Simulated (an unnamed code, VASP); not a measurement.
# GePt in two plane-wave programs

One calculation is typed for both programs; each brings its own data sets. How far apart do they land? The cell is generated by rule, not measured, and may not be a known phase. The cell is taken from a series of runs on this material, whose earlier steps may have relaxed, scaled, displaced or heated it; both programs get it as it stands.

Main program and level: unnamed code; plane waves, with VASP 6.6.1 beside it; r2SCAN.

The structure was built from a prototype and need not be the compound's stable phase.

## 1. Starting point

The structure is monoclinic, space group P2/m (No. 10). The conventional cell has a = 4.465 Å, b = 3.157 Å, c = 4.465 Å, α = 90.00°, β = 90.00°, γ = 90.00°. Nearest to Pt lie 8 Ge at 2.71 to 2.76 Å and 1 Pt at 3.00 Å. Nearest to Ge lie 8 Pt at 2.71 to 2.76 Å. Farther neighbours are not listed.

Structure file:

```cif
data_structure
_symmetry_space_group_name_H-M 'P2/m'
_symmetry_Int_Tables_number 10
_cell_length_a 4.4646
_cell_length_b 3.1569
_cell_length_c 4.4646
_cell_angle_alpha 90.000
_cell_angle_beta 90.000
_cell_angle_gamma 90.000
_cell_volume 62.93
loop_
_atom_site_label
_atom_site_type_symbol
_atom_site_symmetry_multiplicity
_atom_site_Wyckoff_symbol
_atom_site_fract_x
_atom_site_fract_y
_atom_site_fract_z
_atom_site_occupancy
Pt1 Pt 2 m 0.24021 0.00000 0.23499 1
Ge1 Ge 2 n 0.74438 0.50000 0.25861 1
```

## 2. The unnamed code: single point, r2SCAN, pair 1

The unnamed code runs on its default PAW (the set named soft_2) files.

With cell and atoms fixed, the geometry can't cause a difference; cores, projectors, grids and the points listed under the comparison can.

input.yaml

```yaml
crystal:
  lattice:
    - [-3.1569466852, 0.0, 0.0]
    - [0.0, -3.1569466852, -3.1569466852]
    - [0.0, -3.1569466852, 3.1569466852]
  atoms:
    - { symbol: Pt, position: [0.0, 0.4902082026, 0.4849932564] }
    - { symbol: Pt, position: [0.0, 0.0097917974, 0.0150067436] }
    - { symbol: Ge, position: [0.5, -0.0056209753, 0.5086146121] }
    - { symbol: Ge, position: [0.5, 0.5056209753, -0.0086146121] }
kpoints:
  mp_grid: { grid: [14, 10, 10] }
hamiltonian:
  xc: r2scan
scf:
  occupations: { method: methfessel_paxton, width: 0.2 }
output:
  forces: true
  stress: true
  eigenvalues: true
```

Launch:

```sh
> dft run input.yaml --threads 4 --pin off --max-ram 7168MiB --backend cpu --events-out ev --progress --plain --runs-dir out
```

Numbers of over 12 decimals in the logs are rounded to 6 here.

What it wrote:

```text
Engine: dft, aarch64-unknown-linux-gnu
Pseudopotentials: kind: paw
Pseudopotential: Pt, paw, valence charge 18, recommended cutoff 500 eV (meta_gga), Pt.paw
Pseudopotential: Ge, paw, valence charge 14, recommended cutoff 500 eV (meta_gga), Ge.paw
Functional definition: r2SCAN
  parameter k0 = 0.174
  parameter k1 = 0.065
  parameter a1 = 4.9479
  exchange = r2scan_x(k0 = k0, k1 = k1, a1 = a1)
  correlation = r2scan_c
Crystal: 4 atoms, lattice volume = 62.926 Å³
Basis set: ecut = 500 eV, 1583 PW (Γ), exchange–correlation on 96×144×144 points (64 copies of the dense FFT grid, shifted against one another)
Bands: 39, of which v1, the nominal top of the filled ones, is band 32 counted from 1 (31 counted from 0)
Symmetry: 4 space group operations
Space group: P2/m (ITA 10), of the structure as read, at distance tolerance 4.0e-5 Å
k-points: 416 of 1400
Non-local potential: Pt, projectors of the file, l = 0: 3, l = 1: 2, l = 2: 2, l = 3: 1
Non-local potential: Ge, projectors of the file, l = 0: 2, l = 1: 2, l = 2: 3, l = 3: 1
PAW form: soft (Blöchl's): semilocal exchange-correlation on the pseudo side does not see the compensation charge
PAW frozen core: Pt, regenerated for the run's functional (the file was generated under x = pbe(κ = 0.804, μ = 0.219515), c = pbe(β = 0.066725))
PAW frozen core: Ge, regenerated for the run's functional (the file was generated under x = pbe(κ = 0.804, μ = 0.219515), c = pbe(β = 0.066725))
PAW one-centre angular grid: Pt, 590 points (default); XC on 160 Gauss nodes
PAW one-centre angular grid: Ge, 590 points (default); XC on 160 Gauss nodes
Initial density: superposition of atomic densities (neutral atoms: chi_scale 0, normalization atom), corrected by the library's trained network
Initial wavefunctions: pseudopotential atomic-orbital guess
Functional: x = r2scan, c = r2scan; τ floored in thin density (d = 2e-4 eV/Å³)
SCF iter   1: F=—  HF=-33679.454932 eV  |F-HF|=—  |Δ(HF+E_count)|=         —  Δρ=1.10e-2  dr2=6.48e-2  dr2_τ=2.12e-2  ethr=1.77e-3  ⟨swp⟩=5.0  Hψ=54896  notcnv=0
preconditioner: auto → Kerker (q_TF=auto, 2.736 Å⁻¹)  [metal: Δε(μ)=0.004 eV  Ē_g=18.102 eV  σ=0.200 eV  W_gap=0.02  n_scr=18 (ndim 8)  ℏωp=32.4 eV  f_vac=0.000  D(μ)=1.94/eV (n_scr^D=10)]
SCF iter   2: F=—  HF=-33679.476318 eV  |F-HF|=—  |Δ(HF+E_count)|=   2.14e-2  S|Δr|=    0.00e0  Δρ=4.21e-3  dr2=6.66e-3  dr2_τ=1.82e-3  ethr=1.01e-4  ⟨swp⟩=2.0  Hψ=29549  notcnv=0
SCF iter   3: F=—  HF=-33679.477488 eV  |F-HF|=—  |Δ(HF+E_count)|=   1.17e-3  S|Δr|=    0.00e0  Δρ=1.68e-3  dr2=6.13e-4  dr2_τ=8.50e-5  ethr=1.04e-5  ⟨swp⟩=2.0  Hψ=20384  notcnv=0
SCF iter   4: F=—  HF=-33679.477927 eV  |F-HF|=—  |Δ(HF+E_count)|=   4.38e-4  S|Δr|=    0.00e0  Δρ=4.65e-4  dr2=7.51e-5  dr2_τ=8.23e-6  ethr=9.58e-7  ⟨swp⟩=2.1  Hψ=25808  notcnv=0
SCF iter   5: F=—  HF=-33679.477971 eV  |F-HF|=—  |Δ(HF+E_count)|=   4.49e-5  S|Δr|=    0.00e0  Δρ=1.81e-4  dr2=1.83e-5  dr2_τ=4.90e-7  ethr=1.17e-7  ⟨swp⟩=2.0  Hψ=25526  notcnv=0
SCF iter   6: F=—  HF=-33679.477996 eV  |F-HF|=—  |Δ(HF+E_count)|=   2.49e-5  S|Δr|=    0.00e0  Δρ=3.40e-5  dr2=2.66e-7  dr2_τ=1.39e-7  ethr=2.86e-8  ⟨swp⟩=2.0  Hψ=25516  notcnv=0
SCF iter   7: F=-33679.477997 eV  HF=-33679.477997 eV  |F-HF|=1.76e-8  |Δ(HF+E_count)|=   3.93e-7  S|Δr|=    0.00e0  Δρ=1.06e-5  dr2=8.39e-8  dr2_τ=4.72e-9  ethr=1.56e-10  ⟨swp⟩=8.1  Hψ=63879  notcnv=0
SCF 1 converged in 7 iterations: F = -33679.477997 eV  dr2 = 8.39e-8
  greatest PAW one-centre occupation: 1.000 electrons in one spin orbital (limit 2), on the Pt atom at site 1 (counted from 0), in its partial waves of l = 0
SCF converged after 7 iterations
Stability not checked: this state was not tested for a lower state beside it, because cold or Methfessel-Paxton smearing, or corrected tetrahedra, fill the levels in a way that the test cannot read (fill_not_monotonic; see scf.lower_state_search)
Free energy (F): -33679.477997 eV
Harris-Foulkes:  -33679.477997 eV  (|F-HF|=1.76e-8)
Internal energy: -33679.475906 eV  (E = F + TS)
E sigma→0 (E₀):  -33679.477474 eV
Entropy (-TS):   -0.002091 eV (-0.523 meV/atom)
Fermi energy:    18.214300 eV
--- Per-component energies (eV) ---
  E_band       = -533.771708
  E_kinetic    = 1501.969130
  E_local      = -7097.404391  (includes V_loc(G=0)·N_el)
  E_nonlocal   = 1243.185555
  E_hartree    = 2912.062222
  E_xc         = -639.721251
  E_vxc        = -814.195004  (∫ρ·V_xc dr)
  E_paw        = -23026.682425  (= ΣΔE_a)
  E_vpaw       = -1243.207215  (= ΣTr[D̂ρ^β])
  E_aug_tail   = 0.000339  (compensation charges beyond the density's cutoff)
  E_vtau       = 51.748482  (kinetic-family band-sum trace: ∫τ·v_τ [+ j·A + Jᵃ·Aᵃ] dr)
  E_ewald      = -8570.250565
  E_core_change = -2.634520  (= ΣΔE_core)
  E_smearing   = -0.002091  (= −TS)
  E_closure    = -0.000000  (closes the sum)
  Σ components = -33679.477997   (vs F -33679.477997, Δ=0.00e0)
--- Forces (eV/Å), atoms counted from 1 ---
  atom   1  Pt     0.00000000     0.05771140    -0.01879052
  atom   2  Pt     0.00000000    -0.05771140     0.01879052
  atom   3  Ge     0.00000000    -0.00179286     0.01663220
  atom   4  Ge     0.00000000     0.00179286    -0.01663220
  max |Σ_I F_I| component: 0.00e0 eV/Å
--- Stress (GPa, compression-positive) ---
       -0.404017       0.000000       0.000000
        0.000000       1.104453       0.060985
        0.000000       0.060985      -0.131876
  P = ⅓ Tr σ = 0.1895 GPa (1.895 kbar)
--- Band table (eV; the first three rows and the last of 416) ---
  k-point 0: bands = [... 28 lower, 15.7549, 15.7964, 16.6861, 18.2820, 19.2155, 20.0659, 20.1061, 20.3444, ... 3 higher]
  k-point 1: bands = [... 28 lower, 15.6578, 15.7207, 16.7535, 18.4203, 19.4212, 19.8535, 20.2002, 20.2815, ... 3 higher]
  k-point 2: bands = [... 28 lower, 15.3854, 15.6517, 16.9461, 18.4627, 19.2312, 19.7213, 20.7080, 20.8581, ... 3 higher]
  k-point 415: bands = [... 28 lower, 14.8362, 14.9323, 16.7802, 16.7959, 18.2702, 18.3203, 19.3435, 19.3563, ... 3 higher]
```

It took 51 s on 4 threads of Arm Neoverse N1, shared host; peak memory 1.2 GiB.

Reading the cycles: dr2 is the Hartree energy of the density residual (eV), the measure of convergence; HF is the Harris–Foulkes estimate of the energy, which meets the free energy F at convergence.

The run ends at a pressure of 0.19 GPa, with forces up to 0.061 eV/Å.

## 3. VASP: single point, r2SCAN, pair 1

The same cell, functional, mesh and smearing now go to VASP, with its own data sets.

Lines of VASP's logs that name or quote its potential files are left out.

INCAR

```
SYSTEM = GePt
PREC = Accurate
ENCUT = 550
EDIFF = 1E-06
NELM = 120
ISMEAR = 1
SIGMA = 0.2
LREAL = .FALSE.
ALGO = Normal
METAGGA = R2SCAN
LASPH = .TRUE.
NBANDS = 30
LORBIT = 11
LWAVE = .FALSE.
LCHARG = .FALSE.
ISIF = 2
GGA_COMPAT = .FALSE.
LMIXTAU = .TRUE.
KPAR = 2
```

POSCAR

```
GePt
1.0
   -3.1569466852      0.0000000000      0.0000000000
    0.0000000000     -3.1569466852     -3.1569466852
    0.0000000000     -3.1569466852      3.1569466852
Pt Ge
2 2
Direct
    0.0000000000      0.4902082026      0.4849932564
    0.0000000000      0.0097917974      0.0150067436
    0.5000000000      0.9943790247      0.5086146121
    0.5000000000      0.5056209753      0.9913853879
```

KPOINTS

```
Automatic mesh
0
Gamma
14 10 10
0 0 0
```

The projector-augmented-wave data sets are Pt and Ge_d (PBE family, release 64).

Launch:

```sh
> mpirun -np 2 vasp_std
```

What it wrote:

```text
[banner, memory and clock lines left out]
running    2 mpi-ranks, on    1 nodes
 distrk:  each k-point on    1 cores,    2 groups
 distr:  one band on    1 cores,    1 groups

 POSCAR found type information on POSCAR PtGe
 POSCAR found :  2 types and       4 ions
|                                                                             |
|               ----> ADVICE to this user running VASP <----                  |
|                                                                             |
|     You enforced a specific xc type in the INCAR file but a different       |
|     [... a line on the potential file left out ...]
|     I HOPE YOU KNOW WHAT YOU ARE DOING!                                     |
|                                                                             |

 LDA part: xc-table for (None), standard interpolation
 POSCAR, INCAR and KPOINTS ok, starting setup
 FFT: planning ... GRIDC
 FFT: planning ... GRID_SOFT
 FFT: planning ... GRID
 WAVECAR not read
 entering main loop
       N       E                     dE             d eps       ncg     rms          rms(c)
DAV:   1     0.354977614205E+03    0.35498E+03   -0.24350E+04 32256   0.433E+03
DAV:   2    -0.695361312299E+02   -0.42451E+03   -0.40378E+03 25056   0.933E+02
DAV:   3    -0.137178201209E+03   -0.67642E+02   -0.64610E+02 27780   0.192E+02
DAV:   4    -0.140268154895E+03   -0.30900E+01   -0.30505E+01 28918   0.457E+01
DAV:   5    -0.140347876184E+03   -0.79721E-01   -0.79693E-01 28328   0.772E+00    0.145E+01
DAV:   6    -0.131264951739E+03    0.90829E+01   -0.61826E+00 25938   0.198E+01    0.900E+00
DAV:   7    -0.130738872419E+03    0.52608E+00   -0.68452E-01 27254   0.617E+00    0.437E+00
DAV:   8    -0.130847149831E+03   -0.10828E+00   -0.27422E-01 26076   0.321E+00    0.165E+00
DAV:   9    -0.130820699452E+03    0.26450E-01   -0.14973E-01 26680   0.260E+00    0.253E-01
DAV:  10    -0.130870228186E+03   -0.49529E-01   -0.27354E-02 26172   0.103E+00    0.149E-01
DAV:  11    -0.130865966348E+03    0.42618E-02   -0.10590E-02 27996   0.631E-01    0.171E-01
DAV:  12    -0.130869826217E+03   -0.38599E-02   -0.16589E-03 26634   0.257E-01    0.550E-02
DAV:  13    -0.130871224134E+03   -0.13979E-02   -0.46222E-04 27844   0.129E-01    0.197E-02
DAV:  14    -0.130871311282E+03   -0.87149E-04   -0.89265E-05 27060   0.662E-02    0.107E-02
DAV:  15    -0.130871307772E+03    0.35100E-05   -0.89075E-06 23546   0.197E-02    0.455E-03
DAV:  16    -0.130871306072E+03    0.17005E-05   -0.60028E-06 23606   0.157E-02    0.227E-03
DAV:  17    -0.130871309081E+03   -0.30093E-05   -0.23166E-06 21738   0.917E-03    0.761E-04
DAV:  18    -0.130871309107E+03   -0.25722E-07   -0.99578E-08 12924   0.269E-03
   1 F= -.13087131E+03 E0= -.13087063E+03  d E =-.204667E-02
```

Hardware: 2 MPI ranks of Intel Xeon Platinum 8488C (Sapphire Rapids), shared host.

Parts of OUTCAR (step 3):

```text
ion  position               nearest neighbor table
   1  0.000  0.490  0.485-   4 2.71   4 2.71   3 2.72   3 2.72   3 2.75   3 2.75   4 2.76   4 2.76
                             2 3.00   2 3.13   2 3.19   2 3.31
   2  0.000  0.010  0.015-   3 2.71   3 2.71   4 2.72   4 2.72   4 2.75   4 2.75   3 2.76   3 2.76
                             1 3.00   1 3.13   1 3.19   1 3.31
   3  0.500  0.994  0.509-   2 2.71   2 2.71   1 2.72   1 2.72   1 2.75   1 2.75   2 2.76   2 2.76

  LATTYP: Found a simple tetragonal cell.
 ALAT       =     4.4645968179
 C/A-ratio  =     0.7071067812

 Subroutine GETGRP returns: Found  4 space group operations
 (whereof  2 operations were pure point group operations)

The static configuration has the point symmetry C_1h.
 The point group associated with its full space group is C_2h.

 Found    416 irreducible k-points:

   k-points           NKPTS =    416   k-points in BZ     NKDIM =    416   number of bands    NBANDS=     30

   dimension x,y,z NGX =    24 NGY =   36 NGZ =   36
   dimension x,y,z NGXF=    48 NGYF=   72 NGZF=   72

   ENCUT  =  550.0 eV  40.42 Ry    6.36 a.u.   6.04  8.54  8.54*2*pi/ulx,y,z

   NELECT =      48.0000    total number of electrons

 k-points in reciprocal lattice and weights: Automatic mesh
   0.00000000  0.00000000  0.00000000       0.001
   0.07142857  0.00000000  0.00000000       0.001
   0.14285714  0.00000000  0.00000000       0.001
   0.21428571  0.00000000  0.00000000       0.001
   0.28571429  0.00000000  0.00000000       0.001
   0.35714286  0.00000000  0.00000000       0.001
   0.42857143  0.00000000  0.00000000       0.001
   0.50000000  0.00000000  0.00000000       0.001
   0.00000000  0.10000000  0.00000000       0.001
[...]
0.42857143  0.50000000  0.50000000       0.001
   0.50000000  0.50000000  0.50000000       0.001

 average (electrostatic) potential at core
       1 -69.7265       2 -69.7265       3 -74.8849       4 -74.8849

 E-fermi :   9.8111

 k-point     1 :       0.0000    0.0000    0.0000
  band No.  band energies     occupation
    ...
     19       6.4083      2.00000
     20       7.3101      2.00000
     21       7.3620      2.00000
     22       7.4030      2.00000
     23       8.2944      2.00000
     24       9.8831      0.43260
     25      10.8030     -0.00000
     26      11.6606     -0.00000
     27      11.7010     -0.00000
     28      11.9390     -0.00000
    ...

 k-point     2 :       0.0714    0.0000    0.0000
  band No.  band energies     occupation
    ...
     20       7.1764      2.00000
     21       7.2251      2.00000
     22       7.4453      2.00000
     23       8.3111      2.00000
     24       9.6618      1.95026
     25      10.8495     -0.00000
     26      11.0029     -0.00000
     27      11.9188     -0.00000
     28      12.1210     -0.00000
     29      14.9902      0.00000
    ...

 k-point     3 :       0.1429    0.0000    0.0000
  band No.  band energies     occupation
    ...
     21       7.6799      2.00000
     22       7.8457      2.00000
     23       8.3420      2.00000
     24       9.0360      2.00000
     25       9.8325      0.82038
     26      10.9484     -0.00000
     27      12.5027     -0.00000
     28      12.6414     -0.00000
     29      14.7227      0.00000
     30      16.3760      0.00000

  Total       -0.1225288      0.4611157     -0.0304776      0.0000000      0.0226508      0.0000000
  in kB       -3.1197291     11.7405574     -0.7759969      0.0000000      0.5767157      0.0000000
  external PRESSURE =       2.6149438 kB  Pullay stress =       0.0000000 kB

  energy-cutoff  :      550.00
  volume of cell :       62.93
      direct lattice vectors                 reciprocal lattice vectors
    -3.156946685  0.000000000  0.000000000    -0.316761764  0.000000000  0.000000000
     0.000000000 -3.156946685 -3.156946685     0.000000000 -0.158380882 -0.158380882
     0.000000000 -3.156946685  3.156946685     0.000000000 -0.158380882  0.158380882

 POSITION                                       TOTAL-FORCE (eV/Angst)
 -----------------------------------------------------------------------------------
      0.00000     -3.07866     -0.01646         0.000000      0.052977     -0.017819
      0.00000     -0.07829      0.01646         0.000000     -0.052977      0.017819
     -1.57847     -4.74487     -1.53353         0.000000     -0.005178      0.020941
     -1.57847     -4.72597      1.53353         0.000000      0.005178     -0.020941
 -----------------------------------------------------------------------------------
    total drift:                               -0.000000     -0.000000     -0.000000

  FREE ENERGIE OF THE ION-ELECTRON SYSTEM (eV)
  ---------------------------------------------------
  free  energy   TOTEN  =      -130.8713091067 eV

  energy  without entropy=     -130.8692624379  energy(sigma->0) =     -130.87062688

 total charge
# of ion       s       p       d       tot
------------------------------------------
    1        0.621   0.476   8.205   9.303
    2        0.621   0.476   8.205   9.303
    3        1.160   1.016  10.083  12.259
    4        1.160   1.016  10.083  12.259
--------------------------------------------------
tot          3.562   2.986  36.577  43.124

[... 3 further parts left out ...]
```

The run ends at a pressure of 0.26 GPa, with forces up to 0.056 eV/Å.

## 4. Differences

Known differences besides the potentials themselves: VASP keeps PBE cores, the unnamed code makes them for the functional; the data sets hold 64 valence electrons in the unnamed code (on its default PAW (the set named soft_2) files) and 48 in VASP; the cutoff is 500 eV in the unnamed code and 550 eV in VASP. Total energies have different zeros and are not compared.

Both answers:

```csv
quantity,unnamed code,VASP,difference
pressure (GPa),0.19,0.26,-0.07
```

Forces (eV/Å; atoms numbered as in POSCAR):

| atom | unnamed code x, y, z | VASP x, y, z |
| --- | --- | --- |
| Pt1 | 0.000, 0.058, -0.019 | 0.000, 0.053, -0.018 |
| Pt2 | 0.000, -0.058, 0.019 | 0.000, -0.053, 0.018 |
| Ge3 | 0.000, -0.002, 0.017 | 0.000, -0.005, 0.021 |
| Ge4 | 0.000, 0.002, -0.017 | 0.000, 0.005, -0.021 |

The forces differ by 3.0 meV/Å r.m.s., which is 12.2 % of the r.m.s. force of 0.024 eV/Å (both taken over all components).

(Continued in part 2 of 2.)

[Lines on the potential files, build, host, timing and source positions are cut from VASP's logs without a mark.]

[Logs are printed without paths, hosts, clocks, repeated set-up lines and the standing remarks that a program may print on its own settings, such as how far it seeks lower states.]

[Hosts, paths, dates, database ids (printed as entryN), source tags and the programs' standing remarks are cut or masked in the printed files.]

[VASP runs that did not converge can be left out without a line of their own.]
